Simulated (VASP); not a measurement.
Level of theory: RPBE GGA, VASP's PBE PAW potentials (set 64) (plane waves; VASP).

The input files of a VASP run:

INCAR:
```
! general
SYSTEM   =  Te
PREC     =  Accurate
ENCUT    =  520
LREAL    =  .FALSE.
LASPH    =  .TRUE.

! electronic loop
EDIFF    =  1E-7
NELM     =  100
ALGO     =  Normal
LMAXMIX  =  4

! smearing
ISMEAR   =  0
SIGMA    =  0.05

! functional
GGA      =  RP

! ions
IBRION   =  2
NSW      =  30
ISIF     =  4
EDIFFG   =  -0.01

! output
LWAVE    =  .FALSE.
LCHARG   =  .FALSE.
```

KPOINTS:
```
kpoints
0
Gamma
4 4 4
0 0 0
```

POSCAR:
```
Te
1
    3.2737736285    -5.6703414621     0.0000000000
    3.2737736285     5.6703414621     0.0000000000
    0.0000000000     0.0000000000     5.8646365551
Te
3
Direct
  0.0000000007   0.1796081566   0.6666670000
  0.8203918427   0.8203918427   0.0000000000
  0.1796081566   0.0000000007   0.3333330000
```

POTCAR, in this order: Te (PBE.64 set). Program: vasp_std.

Output of the run:

### OSZICAR
```
       N       E                     dE             d eps       ncg     rms          rms(c)
DAV:   1     0.881221202159E+02    0.88122E+02   -0.57927E+03   338   0.101E+03
DAV:   2    -0.762414387829E+00   -0.88885E+02   -0.85642E+02   476   0.143E+02
DAV:   3    -0.834081647608E+01   -0.75784E+01   -0.75466E+01   413   0.490E+01
DAV:   4    -0.852890623692E+01   -0.18809E+00   -0.18798E+00   478   0.947E+00
DAV:   5    -0.853302491731E+01   -0.41187E-02   -0.41186E-02   515   0.135E+00    0.806E+00
DAV:   6    -0.847122321640E+01    0.61802E-01   -0.42795E-02   398   0.128E+00    0.516E+00
DAV:   7    -0.844640535918E+01    0.24818E-01   -0.10841E-01   408   0.206E+00    0.357E-01
DAV:   8    -0.844621354675E+01    0.19181E-03   -0.81613E-03   393   0.595E-01    0.124E-01
DAV:   9    -0.844656928084E+01   -0.35573E-03   -0.90638E-04   398   0.246E-01    0.477E-02
DAV:  10    -0.844662806913E+01   -0.58788E-04   -0.18374E-04   358   0.117E-01    0.219E-02
DAV:  11    -0.844663541811E+01   -0.73490E-05   -0.39362E-05   393   0.595E-02    0.727E-03
DAV:  12    -0.844663590399E+01   -0.48588E-06   -0.39543E-06   393   0.211E-02    0.253E-03
DAV:  13    -0.844663617204E+01   -0.26805E-06   -0.28944E-07   383   0.503E-03    0.778E-04
DAV:  14    -0.844663629715E+01   -0.12512E-06   -0.23841E-08   304   0.139E-03    0.221E-04
DAV:  15    -0.844663633039E+01   -0.33236E-07   -0.80374E-09   209   0.107E-03
   1 F= -.84466363E+01 E0= -.84466363E+01  d E =-.844664E+01
       N       E                     dE             d eps       ncg     rms          rms(c)
DAV:   1    -0.847654531968E+01   -0.29909E-01   -0.15646E+00   338   0.673E+00    0.145E+00
DAV:   2    -0.848045238645E+01   -0.39071E-02   -0.60078E-02   373   0.150E+00    0.216E-01
DAV:   3    -0.847944301905E+01    0.10094E-02   -0.21094E-03   413   0.312E-01    0.128E-01
DAV:   4    -0.847922063861E+01    0.22238E-03   -0.14412E-03   373   0.210E-01    0.690E-02
DAV:   5    -0.847924208238E+01   -0.21444E-04   -0.13766E-04   373   0.817E-02    0.385E-02
DAV:   6    -0.847924987617E+01   -0.77938E-05   -0.19712E-05   383   0.329E-02    0.992E-03
DAV:   7    -0.847924919281E+01    0.68336E-06   -0.52756E-06   348   0.165E-02    0.309E-03
DAV:   8    -0.847924954679E+01   -0.35398E-06   -0.79663E-07   373   0.801E-03    0.231E-03
DAV:   9    -0.847924942122E+01    0.12556E-06   -0.10194E-07   294   0.245E-03    0.644E-04
DAV:  10    -0.847924943166E+01   -0.10435E-07   -0.19586E-08   179   0.127E-03
   2 F= -.84792494E+01 E0= -.84792494E+01  d E =-.326131E-01
       N       E                     dE             d eps       ncg     rms          rms(c)
DAV:   1    -0.848268713230E+01   -0.34377E-02   -0.32946E-01   338   0.310E+00    0.695E-01
DAV:   2    -0.848350481586E+01   -0.81768E-03   -0.12835E-02   373   0.690E-01    0.102E-01
DAV:   3    -0.848328946093E+01    0.21535E-03   -0.46689E-04   413   0.146E-01    0.599E-02
DAV:   4    -0.848324753836E+01    0.41923E-04   -0.31037E-04   363   0.975E-02    0.328E-02
DAV:   5    -0.848325296294E+01   -0.54246E-05   -0.30352E-05   383   0.384E-02    0.182E-02
DAV:   6    -0.848325535118E+01   -0.23882E-05   -0.41210E-06   383   0.149E-02    0.446E-03
DAV:   7    -0.848325506054E+01    0.29063E-06   -0.11294E-06   358   0.749E-03    0.140E-03
DAV:   8    -0.848325516562E+01   -0.10508E-06   -0.14571E-07   264   0.354E-03    0.962E-04
DAV:   9    -0.848325512265E+01    0.42969E-07   -0.34407E-08   184   0.162E-03
   3 F= -.84832551E+01 E0= -.84832551E+01  d E =-.366188E-01
       N       E                     dE             d eps       ncg     rms          rms(c)
DAV:   1    -0.848325816574E+01   -0.30001E-05   -0.13516E-03   338   0.199E-01    0.449E-02
DAV:   2    -0.848326244707E+01   -0.42813E-05   -0.52819E-05   373   0.442E-02    0.663E-03
DAV:   3    -0.848326219761E+01    0.24946E-06   -0.19759E-06   413   0.947E-03    0.380E-03
DAV:   4    -0.848326268331E+01   -0.48570E-06   -0.12728E-06   363   0.625E-03    0.208E-03
DAV:   5    -0.848326286867E+01   -0.18536E-06   -0.11281E-07   259   0.248E-03    0.954E-04
DAV:   6    -0.848326296494E+01   -0.96269E-07   -0.21881E-08   169   0.131E-03
   4 F= -.84832630E+01 E0= -.84832630E+01  d E =-.366266E-01
       N       E                     dE             d eps       ncg     rms          rms(c)
DAV:   1    -0.848385535553E+01   -0.59249E-03   -0.14316E-02   338   0.609E-01    0.134E-01
DAV:   2    -0.848367326427E+01    0.18209E-03   -0.46080E-04   398   0.134E-01    0.443E-02
DAV:   3    -0.848362242924E+01    0.50835E-04   -0.99796E-05   413   0.563E-02    0.396E-02
DAV:   4    -0.848360906622E+01    0.13363E-04   -0.48620E-05   388   0.390E-02    0.108E-02
DAV:   5    -0.848360923811E+01   -0.17188E-06   -0.50753E-06   388   0.148E-02    0.764E-03
DAV:   6    -0.848360921699E+01    0.21113E-07   -0.36074E-07   368   0.475E-03
   5 F= -.84836092E+01 E0= -.84836092E+01  d E =-.346252E-03
       N       E                     dE             d eps       ncg     rms          rms(c)
DAV:   1    -0.848431829429E+01   -0.70906E-03   -0.27977E-02   338   0.851E-01    0.187E-01
DAV:   2    -0.848396201828E+01    0.35628E-03   -0.89988E-04   398   0.188E-01    0.616E-02
DAV:   3    -0.848386229925E+01    0.99719E-04   -0.19574E-04   413   0.789E-02    0.550E-02
DAV:   4    -0.848383659687E+01    0.25702E-04   -0.94590E-05   388   0.544E-02    0.150E-02
DAV:   5    -0.848383708099E+01   -0.48413E-06   -0.98239E-06   383   0.206E-02    0.106E-02
DAV:   6    -0.848383710926E+01   -0.28265E-07   -0.71393E-07   368   0.668E-03
   6 F= -.84838371E+01 E0= -.84838371E+01  d E =-.574144E-03
```

### OUTCAR
```
------------------------ aborting loop because EDIFF is reached ----------------------------------------
  FORCE on cell =-STRESS in cart. coord.  units (eV):
  Direction    XX          YY          ZZ          XY          YZ          ZX
  --------------------------------------------------------------------------------------
  Total       -0.0000911     -0.0000911     -0.0153028      0.0000000      0.0000000      0.0000000
  in kB       -0.0006707     -0.0006707     -0.1126039      0.0000000      0.0000000      0.0000000
  external PRESSURE =      -0.0379818 kB  Pullay stress =       0.0000000 kB
  volume of cell :      217.74
      direct lattice vectors                 reciprocal lattice vectors
     3.304870453 -5.724202769 -0.000000000     0.151291861 -0.087348408  0.000000000
     3.304870453  5.724202769  0.000000000     0.151291861  0.087348408 -0.000000000
     0.000000000  0.000000000  5.754790417     0.000000000 -0.000000000  0.173768274
 POSITION                                       TOTAL-FORCE (eV/Angst)
 -----------------------------------------------------------------------------------
      0.57577      0.99726      3.83653         0.003704      0.006415     -0.000000
      5.45820      0.00000      0.00000        -0.007407     -0.000000     -0.000000
      0.57577     -0.99726      1.91826         0.003704     -0.006415      0.000000
 -----------------------------------------------------------------------------------
    total drift:                               -0.000006     -0.000472      0.000001
  FREE ENERGIE OF THE ION-ELECTRON SYSTEM (eV)
  ---------------------------------------------------
  free  energy   TOTEN  =        -8.4838371093 eV

  energy  without entropy=       -8.4838371093  energy(sigma->0) =       -8.48383711

 reached required accuracy - stopping structural energy minimisation
```
(Selected blocks of OUTCAR.)

File CONTCAR:
```
Te
   1.00000000000000
     3.3048704526971355   -5.7242027691557418   -0.0000000000000000
     3.3048704526971355    5.7242027691557418    0.0000000000000000
     0.0000000000000000    0.0000000000000000    5.7547904173844140
  Te
     3
Direct
     0.0000000006954115    0.1742182877959295    0.6666669999999968
     0.8257817115086518    0.8257817115086518    0.0000000000000000
     0.1742182877959295    0.0000000006954115    0.3333330000000032
```

The compound is Te, started from the trigonal structure of helical chains. This cell is one point of a volume scan, at 1.06 of the reference volume. That reference is itself hugely expanded: the chains stand much farther apart (a is 6.61 Å here) than in real trigonal tellurium, so the run describes nearly separate chains, not the bulk crystal. No dispersion correction was used. Symmetry was kept, so distortions that lower it aren't found.
